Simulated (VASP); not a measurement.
Enthalpies of AgCl started in several structure types, each of which keeps its space group, in meV/atom over the rock salt form. All values below come from PBEsol GGA, VASP's PBE PAW potentials (set 64) (plane waves; VASP).

| P (GPa) | CsCl type | rock salt |
|---|---|---|
| 0 | 120 | 0 |
| 5 | 71 | 0 |
| 10 | 27 | 0 |
| 20 | -49 | 0 |
| 30 | -116 | 0 |
| 45 | -207 | 0 |

Task: Which of these forms is stable at each pressure?

Result: The rock salt form is lowest at zero pressure; CsCl type takes over from rock salt near 14 GPa (by linear interpolation, static lattice, among these forms alone).

Structures that changed their space group on the way, and pressures that one of them lacks, are left out.
